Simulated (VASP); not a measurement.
# GaBPN (an interface model) in VASP: a series of runs

The runs below take GaBPN (an interface model) through relaxation of cell and atoms, electrostatic potential, with PBE.

Program: VASP 6.6.1. These are calculated values, not measurements. Logs are shortened: lines on timing, memory, paths and dates and some standing lists are left out, and cuts for length are marked.

**1. Starting point**

The cell holds a interface, 32 atoms: a = 3.196 Å, b = 4.520 Å, c = 25.567 Å, α = 90.00°, β = 90.00°, γ = 90.00°.

**2. Relaxation of cell and atoms, PBE**

File INCAR:

```
PREC = Accurate
ENCUT = 600
EDIFF = 1E-6
ISMEAR = 0
SIGMA = 0.05
LREAL = False
LASPH = True
NELM = 80
ALGO = Fast
ISIF = 3
LWAVE = False
LCHARG = False
GGA = PE
IBRION = 2
NSW = 40
EDIFFG = -0.02
LATTICE_CONSTRAINTS = .FALSE. .FALSE. .TRUE.
KPAR = 8
```

File KPOINTS:

```
Automatic mesh
0
Gamma
  7 5 1
```

File POSCAR:

```
GaBPN
1.0
    3.1958207093      0.0000000000      0.0000000000
    0.0000000000      4.5195729900      0.0000000000
    0.0000000000      0.0000000000     25.5668267969
B P Ga N
8 8 8 8
Direct
    0.0000000000      0.0000000000      0.0000000000
    0.5000000000      0.5000000000      0.0628824700
    0.0000000000      0.0000000000      0.1257649401
    0.5000000000      0.5000000000      0.1886474101
    0.0000000000      0.0000000000      0.2515298802
    0.5000000000      0.5000000000      0.3144123502
    0.0000000000      0.0000000000      0.3772948202
    0.5000000000      0.5000000000      0.4401772903
    0.0000000000      0.2500000000      0.0628824700
    0.5000000000      0.7500000000      0.0000000000
    0.0000000000      0.2500000000      0.1886474101
    0.5000000000      0.7500000000      0.1257649401
    0.0000000000      0.2500000000      0.3144123502
    0.5000000000      0.7500000000      0.2515298802
    0.0000000000      0.2500000000      0.4401772903
    0.5000000000      0.7500000000      0.3772948202
    0.0000000000      0.0000000000      0.5030597603
    0.5000000000      0.5000000000      0.5651772903
    0.0000000000      0.0000000000      0.6272948202
    0.5000000000      0.5000000000      0.6894123502
    0.0000000000      0.0000000000      0.7515298802
    0.5000000000      0.5000000000      0.8136474101
    0.0000000000      0.0000000000      0.8757649401
    0.5000000000      0.5000000000      0.9378824700
    0.0000000000      0.2500000000      0.5651772903
    0.5000000000      0.7500000000      0.5030597603
    0.0000000000      0.2500000000      0.6894123502
    0.5000000000      0.7500000000      0.6272948202
    0.0000000000      0.2500000000      0.8136474101
    0.5000000000      0.7500000000      0.7515298802
    0.0000000000      0.2500000000      0.9378824700
    0.5000000000      0.7500000000      0.8757649401
```

Potentials or basis: VASP PAW PBE potentials, release 64 (B, P, Ga_d, N).

Started as:

```
$ cat potpaw_PBE.64/B/POTCAR potpaw_PBE.64/P/POTCAR potpaw_PBE.64/Ga_d/POTCAR potpaw_PBE.64/N/POTCAR > POTCAR
$ mpirun -np 8 vasp_std > vasp.out
```

OUTCAR:

```text
PREC = Accurate
   ENCUT = 600
   EDIFF = 1E-6
   ISMEAR = 0
   LREAL = False
   LASPH = True
   NELM = 80
   ISIF = 3
   GGA = PE
   IBRION = 2
   NSW = 40
   EDIFFG = -0.02

 ion  position               nearest neighbor table
   1  0.000  0.000  0.000-  31 1.95  10 1.96  10 1.96   9 1.97
   2  0.500  0.500  0.063-   9 1.96   9 1.96  10 1.97  12 1.97
   3  0.000  0.000  0.126-  12 1.96  12 1.96  11 1.97   9 1.97
   4  0.500  0.500  0.189-  11 1.96  11 1.96  12 1.97  14 1.97
   5  0.000  0.000  0.252-  14 1.96  14 1.96  13 1.97  11 1.97
   6  0.500  0.500  0.314-  13 1.96  13 1.96  16 1.97  14 1.97
[... 24 lines left out ...]
  31  0.000  0.250  0.938-  23 1.95   1 1.95  24 1.96  24 1.96
  32  0.500  0.750  0.876-  24 1.95  22 1.95  23 1.96  23 1.96

  LATTYP: Found a simple orthorhombic cell.
 ALAT       =     3.1958207093
 B/A-ratio  =     1.4142135624
 C/A-ratio  =     8.0000817075

  Lattice vectors:

 A1 = (   3.1958207093,   0.0000000000,   0.0000000000)
 A2 = (   0.0000000000,   4.5195729900,   0.0000000000)
 A3 = (   0.0000000000,   0.0000000000,  25.5668267969)

Analysis of symmetry for initial positions (statically):
=====================================================================
 Subroutine PRICEL returns:
 Original cell was already a primitive cell.

 Routine SETGRP: Setting up the symmetry group for a
 simple orthorhombic supercell.

 Subroutine GETGRP returns: Found  2 space group operations
 (whereof  2 operations were pure point group operations)
 out of a pool of  8 trial point group operations.

The static configuration has the point symmetry C_1h.

Analysis of symmetry for dynamics (positions and initial velocities):
=====================================================================
 Subroutine PRICEL returns:
 Original cell was already a primitive cell.

 Routine SETGRP: Setting up the symmetry group for a
 simple orthorhombic supercell.

 Subroutine GETGRP returns: Found  2 space group operations
 (whereof  2 operations were pure point group operations)
 out of a pool of  8 trial point group operations.

The dynamic configuration has the point symmetry C_1h.

 Subroutine INISYM returns: Found  2 space group operations
 (whereof  2 operations are pure point group operations),
 and found     1 'primitive' translations

----------------------------------------------------------------------------------------

                                     Primitive cell

  volume of cell :     369.2807

  direct lattice vectors                    reciprocal lattice vectors
     3.195820709  0.000000000  0.000000000     0.312908668  0.000000000  0.000000000
     0.000000000  4.519572990  0.000000000     0.000000000  0.221259841  0.000000000
     0.000000000  0.000000000 25.566826797     0.000000000  0.000000000  0.039113184

  length of vectors
     3.195820709  4.519572990 25.566826797     0.312908668  0.221259841  0.039113184

  position of ions in fractional coordinates (direct lattice)
     0.000000000  0.000000000  0.000000000
     0.500000000  0.500000000  0.062882470
     0.000000000  0.000000000  0.125764940
     0.500000000  0.500000000  0.188647410
     0.000000000  0.000000000  0.251529880
     0.500000000  0.500000000  0.314412350
[... 24 lines left out ...]
     0.000000000  0.250000000  0.937882470
     0.500000000  0.750000000  0.875764940

  ion indices of the primitive-cell ions
   primitive index   ion index
                 1           1
                 2           2
                 3           3
                 4           4
                 5           5
                 6           6
[... 24 lines left out ...]
                31          31
                32          32

----------------------------------------------------------------------------------------

 KPOINTS: Automatic mesh

Automatic generation of k-mesh.
 Grid dimensions read from file:
 generate k-points for:    7    5    1

 Generating k-lattice:

  Cartesian coordinates                     Fractional coordinates (reciprocal lattice)
[... 46 lines left out ...]
  Fermi-wavevector in a.u.,A,eV,Ry     =   1.352001  2.554912 24.870186  1.827907
  Thomas-Fermi vector in A             =   2.479376
   LORBIT       =      0    0 simple, 1 ext, 2 COOP (PROOUT), +10 PAW based schemes
   GGA     = PE    functional components
   LHFCALC =     F    Hartree Fock is set to
   AEXX    =    0.0000 exact exchange contribution
   IVDW    =     0    specifies the selected vdW correction
   LEPSILON=     F    determine dielectric tensor
   LRPA    =     F    only Hartree local field effects (RPA)
 conjugate gradient relaxation of ions
 non-spin polarized calculation
 RMM-DIIS sequential band-by-band and
 Gauss-broadening in eV      SIGMA  =   0.05
  energy-cutoff  :      600.00
  volume of cell :      369.28
 maximum number of plane-waves:     12382
 NGX is ok and might be reduce to    28
   NGX = 13   NGY = 19   NGZ =103

--------------------------------------- Ionic step        1  -------------------------------------------

 number of electron     208.0000059 magnetization

 Free energy of the ion-electron system (eV)
  ---------------------------------------------------
  ext. energy  EPLUGINS =         0.00000000
  ---------------------------------------------------
  free energy    TOTEN  =      -196.47615011 eV

  energy without entropy =     -196.47615011  energy(sigma->0) =     -196.47615011

------------------------ aborting loop because EDIFF is reached ----------------------------------------

  FORCE on cell =-STRESS in cart. coord.  units (eV):
  Direction    XX          YY          ZZ          XY          YZ          ZX
  --------------------------------------------------------------------------------------
  -------------------------------------------------------------------------------------
  Total        8.8035964     14.4654703     20.1811883      0.0000000      0.4569204      0.0000000
  in kB       38.1956641     62.7605152     87.5589766      0.0000000      1.9824147      0.0000000
  external PRESSURE =      62.8383853 kB  Pullay stress =       0.0000000 kB
[... 179 lines left out ...]
  FREE ENERGIE OF THE ION-ELECTRON SYSTEM (eV)
  ---------------------------------------------------
  free  energy   TOTEN  =      -198.5600293247 eV

  energy  without entropy=     -198.5600293247  energy(sigma->0) =     -198.56002932

[... ionic steps 4 to 33 ...]

--------------------------------------- Ionic step       34  -------------------------------------------

 number of electron     208.0000006 magnetization

------------------------ aborting loop because EDIFF is reached ----------------------------------------
[... 127 lines left out ...]
--------------------------------------- Ionic step       36  -------------------------------------------

 number of electron     208.0000006 magnetization

 Free energy of the ion-electron system (eV)
  ---------------------------------------------------
  ext. energy  EPLUGINS =         0.00000000
  ---------------------------------------------------
  free energy    TOTEN  =      -199.99755850 eV

  energy without entropy =     -199.99755850  energy(sigma->0) =     -199.99755850

 E-fermi :   7.3200     XC(G=0): -11.2535

 val. band max:        7.0985618973   @ k =   0.0000   0.0000   0.0000
 cond. band min:       7.7855059318   @ k =   0.0000   0.0000   0.0000
 fundamental gap:      0.6869440345
 Fermi energy:         7.3199728972

 k-point     1 :       0.0000    0.0000    0.0000
  band No.  band energies     occupation
      1     -10.2476      2.00000
      2     -10.1291      2.00000
      3      -9.9034      2.00000
      4      -9.6536      2.00000
      5      -9.4789      2.00000
      6      -9.3764      2.00000
[... 1417 lines left out ...]
    115      11.2796      0.00000
    116      11.3262      0.00000
 [bands above 116 left out]

------------------------ aborting loop because EDIFF is reached ----------------------------------------

  FORCE on cell =-STRESS in cart. coord.  units (eV):
  Direction    XX          YY          ZZ          XY          YZ          ZX
  --------------------------------------------------------------------------------------
  -------------------------------------------------------------------------------------
  Total        8.0000349      7.7575435     -0.0606656      0.0000000      0.0041094      0.0000000
  in kB       34.4010395     33.3582996     -0.2608689      0.0000000      0.0176707      0.0000000
  external PRESSURE =      22.4994901 kB  Pullay stress =       0.0000000 kB
[... 47 lines left out ...]
  FREE ENERGIE OF THE ION-ELECTRON SYSTEM (eV)
  ---------------------------------------------------
  free  energy   TOTEN  =      -199.9975584994 eV

  energy  without entropy=     -199.9975584994  energy(sigma->0) =     -199.99755850

 reached required accuracy - stopping structural energy minimisation
```

Run time: 1.6 h. Hardware: 8 MPI ranks of Intel Xeon Platinum 8488C (Sapphire Rapids), shared host; peak memory 0.88 GiB.

Results:

```yaml
Free_energy: -199.9976 eV
Relaxed_volume: 11.64 Å³/atom
Relaxed_cell: a = 3.196 Å, b = 4.520 Å, c = 25.796 Å, α = 90.00°, β = 90.00°, γ = 90.00°
Space_group_after_relaxing_to_0.05_Å: Pmn2_1 (No. 31)
Energy_gained_by_relaxing: 110.0 meV/atom
Ionic_steps: 36
Pressure_after_relaxing: 2.2 GPa
Largest_force_after_relaxing: 0.016 eV/Å
Band_gap_on_the_k_mesh: 0.69 eV, direct
```

Forces in eV/Å, atoms in the order of the input:
```
B    0.000 -0.002  0.005
B    0.000  0.002 -0.004
B    0.000  0.007  0.000
B    0.000  0.006  0.002
B    0.000  0.006 -0.003
B    0.000  0.005 -0.003
B    0.000  0.001  0.003
B    0.000  0.000 -0.006
P    0.000 -0.003 -0.002
P    0.000 -0.009 -0.004
P    0.000  0.002 -0.001
P    0.000  0.004  0.007
P    0.000  0.002 -0.008
P    0.000  0.005  0.002
P    0.000 -0.013  0.008
P    0.000  0.002  0.005
Ga   0.000  0.015 -0.006
Ga   0.000 -0.007 -0.003
Ga   0.000  0.006  0.010
Ga   0.000  0.000  0.011
Ga   0.000  0.002 -0.010
Ga   0.000  0.004 -0.008
Ga   0.000 -0.007  0.003
Ga   0.000  0.013  0.002
N    0.000  0.001  0.000
N    0.000 -0.012  0.008
N    0.000 -0.008  0.001
N    0.000 -0.003 -0.002
N    0.000 -0.003  0.002
N    0.000 -0.007 -0.001
N    0.000 -0.010 -0.007
N    0.000  0.002  0.000
```

Stress tensor (GPa, compression positive):
```
 3.44  0.00  0.00
 0.00  3.34  0.00
 0.00  0.00 -0.03
```

Step by step:
```csv
step,energy change (eV),largest force (eV/Å),pressure (GPa),volume (Å³)
1,0.0000,7.6055,6.28,369.28
2,-0.4463,3.7300,0.27,380.52
3,-2.0839,2.1844,2.27,374.25
4,-2.8138,0.9857,1.81,373.70
5,-2.9155,0.8818,1.89,373.42
6,-3.0853,0.6993,2.45,372.44
7,-3.0872,0.8109,2.53,372.33
8,-3.1972,0.3549,2.42,372.29
9,-3.2001,0.4809,2.41,372.29
10,-3.2528,0.2375,2.46,372.15
11,-3.2628,0.3195,2.51,372.06
12,-3.3060,0.2148,2.34,372.43
13,-3.3250,0.3546,2.16,372.85
14,-3.3675,0.2105,2.21,372.68
15,-3.3896,0.3170,2.30,372.47
16,-3.4304,0.2382,2.35,372.41
17,-3.4481,0.3284,2.41,372.35
18,-3.4852,0.1535,2.31,372.50
19,-3.4942,0.2626,2.25,372.61
20,-3.5103,0.1410,2.27,372.51
21,-3.5104,0.1278,2.27,372.52
22,-3.5144,0.0804,2.18,372.73
23,-3.5144,0.0807,2.17,372.73
24,-3.5167,0.0547,2.22,372.62
25,-3.5168,0.0661,2.23,372.60
26,-3.5184,0.0419,2.27,372.51
27,-3.5186,0.0549,2.29,372.47
28,-3.5199,0.0339,2.21,372.65
29,-3.5199,0.0360,2.21,372.66
30,-3.5206,0.0300,2.23,372.60
31,-3.5206,0.0348,2.24,372.60
32,-3.5210,0.0215,2.27,372.53
33,-3.5211,0.0258,2.28,372.52
34,-3.5213,0.0264,2.24,372.61
35,-3.5213,0.0233,2.24,372.60
36,-3.5214,0.0160,2.25,372.59
```

Final structure:
```yaml
crystal:
  lattice:
    - [3.19582, 0.00000, 0.00000]
    - [0.00000, 4.51957, 0.00000]
    - [0.00000, 0.00000, 25.79592]
  atoms:
    - { symbol: B, position: [0.00000, 0.04693, 0.99675] }
    - { symbol: B, position: [0.50000, 0.54573, 0.06612] }
    - { symbol: B, position: [0.00000, 0.04476, 0.12573] }
    - { symbol: B, position: [0.50000, 0.54528, 0.18976] }
    - { symbol: B, position: [0.00000, 0.04528, 0.25081] }
    - { symbol: B, position: [0.50000, 0.54476, 0.31485] }
    - { symbol: B, position: [0.00000, 0.04572, 0.37445] }
    - { symbol: B, position: [0.50000, 0.54690, 0.44381] }
    - { symbol: P, position: [0.00000, 0.29586, 0.06265] }
    - { symbol: P, position: [0.50000, 0.79729, 0.00515] }
    - { symbol: P, position: [0.00000, 0.29477, 0.18845] }
    - { symbol: P, position: [0.50000, 0.79473, 0.12766] }
    - { symbol: P, position: [0.00000, 0.29474, 0.31291] }
    - { symbol: P, position: [0.50000, 0.79475, 0.25212] }
    - { symbol: P, position: [0.00000, 0.29732, 0.43541] }
    - { symbol: P, position: [0.50000, 0.79581, 0.37791] }
    - { symbol: Ga, position: [0.00000, 0.96004, 0.50248] }
    - { symbol: Ga, position: [0.50000, 0.45371, 0.56254] }
    - { symbol: Ga, position: [0.00000, 0.95378, 0.62713] }
    - { symbol: Ga, position: [0.50000, 0.45415, 0.68845] }
    - { symbol: Ga, position: [0.00000, 0.95414, 0.75210] }
    - { symbol: Ga, position: [0.50000, 0.45378, 0.81342] }
    - { symbol: Ga, position: [0.00000, 0.95369, 0.87802] }
    - { symbol: Ga, position: [0.50000, 0.46004, 0.93809] }
    - { symbol: N, position: [0.00000, 0.20310, 0.56526] }
    - { symbol: N, position: [0.50000, 0.70471, 0.49840] }
    - { symbol: N, position: [0.00000, 0.20286, 0.68952] }
    - { symbol: N, position: [0.50000, 0.70240, 0.62551] }
    - { symbol: N, position: [0.00000, 0.20238, 0.81504] }
    - { symbol: N, position: [0.50000, 0.70285, 0.75103] }
    - { symbol: N, position: [0.00000, 0.20469, 0.94216] }
    - { symbol: N, position: [0.50000, 0.70306, 0.87529] }
```

**3. Electrostatic potential, PBE**

This run uses another cell than the first one, of 11.64 Å³/atom, 1.009 times its volume.

File INCAR:

```
SYSTEM = GaBPN
PREC     = Accurate       ! precision mode
ENCUT    = 520            ! plane-wave cutoff, eV
EDIFF    = 1E-6           ! SCF threshold, eV
ISMEAR   = 0              ! smearing method
SIGMA    = 0.05           ! smearing width, eV
LREAL    = .FALSE.        ! projectors in reciprocal space
LASPH    = .TRUE.         ! aspherical terms in the spheres
NELM     = 80             ! most SCF steps
ALGO     = Fast           ! electronic algorithm
ISIF     = 2              ! what is computed and relaxed
LWAVE    = .FALSE.        ! write WAVECAR
LCHARG   = .TRUE.         ! write CHGCAR
GGA      = PE             ! functional
LVHAR    = .TRUE.       
KPAR     = 8
```

File KPOINTS:

```
Automatic mesh
0
G
  7 5 1
  0 0 0
```

File POSCAR:

```
GaBPN                                   
1.0
    3.1958207093      0.0000000000      0.0000000000
    0.0000000000      4.5195729900      0.0000000000
    0.0000000000      0.0000000000     25.7959238257
  B               P               Ga              N             
     8     8     8     8
Direct
     0.0000000000000000    0.0469287735651799    0.9967497766926298
     0.5000000000000000    0.5457339266955517    0.0661152379437140
     0.0000000000000000    0.0447565826434802    0.1257266865873120
     0.5000000000000000    0.5452815328632670    0.1897603783064584
     0.0000000000000000    0.0452806559250157    0.2508133643617448
     0.5000000000000000    0.5447552352162536    0.3148458898138918
     0.0000000000000000    0.0457216693778019    0.3744526477157969
     0.5000000000000000    0.5469024975869212    0.4438122691012533
     0.0000000000000000    0.2958599380134337    0.0626522008181121
     0.5000000000000000    0.7972942991618646    0.0051528309160953
     0.0000000000000000    0.2947658936759179    0.1884518837516200
     0.5000000000000000    0.7947313867441748    0.1276600230655754
     0.0000000000000000    0.2947366537710756    0.3129121515769889
     0.5000000000000000    0.7947452642871226    0.2521188058379049
     0.0000000000000000    0.2973190847572936    0.4354058698300743
     0.5000000000000000    0.7958139230995693    0.3779103025134216
     0.0000000000000000    0.9600351705890545    0.5024768281662699
     0.5000000000000000    0.4537137012145543    0.5625363989487434
     0.0000000000000000    0.9537809240009398    0.6271254098807350
     0.5000000000000000    0.4541519851274819    0.6884487285169580
     0.0000000000000000    0.9541380770388589    0.7520969405406356
     0.5000000000000000    0.4537776886261034    0.8134217281066181
     0.0000000000000000    0.9536883373417205    0.8780163048924085
     0.5000000000000000    0.4600391571946303    0.9380879197712437
     0.0000000000000000    0.2030966801658118    0.5652592712926134
     0.5000000000000000    0.7047140851024587    0.4983999137762576
     0.0000000000000000    0.2028610019931324    0.6895209966716722
     0.5000000000000000    0.7024003135346981    0.6255098656758187
     0.0000000000000000    0.2023789285599467    0.8150390492856506
     0.5000000000000000    0.7028477547920510    0.7510258377481314
     0.0000000000000000    0.2046883254715956    0.9421564951277238
     0.5000000000000000    0.7030605518630376    0.8752941577659339
```

Potentials or basis: VASP PAW PBE potentials, release 64 (B, P, Ga_d, N).

Started as:

```
$ cat potpaw_PBE.64/B/POTCAR potpaw_PBE.64/P/POTCAR potpaw_PBE.64/Ga_d/POTCAR potpaw_PBE.64/N/POTCAR > POTCAR
$ mpirun -np 8 vasp_std > vasp.out
```

Wall time 4.1 min (8 MPI ranks of Intel Xeon Platinum 8488C (Sapphire Rapids), shared host); peak memory 0.67 GiB.

Results (log left out):

```yaml
Free_energy: -199.9759 eV
Pressure: 2.3 GPa
Largest_force: 0.016 eV/Å
Band_gap_on_the_k_mesh: 0.69 eV, direct
```

Forces on the atoms (eV/Å):
```
B    0.000 -0.003  0.004
B    0.000  0.003 -0.004
B    0.000  0.007  0.000
B    0.000  0.006  0.002
B    0.000  0.006 -0.003
B    0.000  0.006 -0.002
B    0.000  0.001  0.003
B    0.000  0.000 -0.006
P    0.000 -0.002 -0.003
P    0.000 -0.009 -0.005
P    0.000  0.003 -0.001
P    0.000  0.004  0.006
P    0.000  0.003 -0.007
P    0.000  0.006  0.002
P    0.000 -0.013  0.009
P    0.000  0.003  0.006
Ga   0.000  0.014 -0.003
Ga   0.000 -0.007 -0.002
Ga   0.000  0.004  0.010
Ga   0.000 -0.002  0.009
Ga   0.000 -0.001 -0.008
Ga   0.000  0.003 -0.008
Ga   0.000 -0.007  0.002
Ga   0.000  0.012 -0.001
N    0.000  0.002  0.000
N    0.000 -0.011  0.010
N    0.000 -0.008  0.001
N    0.000 -0.003 -0.001
N    0.000 -0.003  0.001
N    0.000 -0.008 -0.001
N    0.000 -0.009 -0.009
N    0.000  0.002  0.001
```

Stress tensor (GPa, compression positive):
```
3.51 0.00 0.00
0.00 3.41 0.00
0.00 0.00 0.04
```

Levels at points of the mesh, in eV from the valence-band top:
| k point | band 102 | band 103 | band 104 | band 105 | band 106 | band 107 |
| --- | --- | --- | --- | --- | --- | --- |
| (0.00, 0.00, 0.00) | -0.14 | -0.11 | 0.00 | 0.69 | 1.57 | 1.61 |
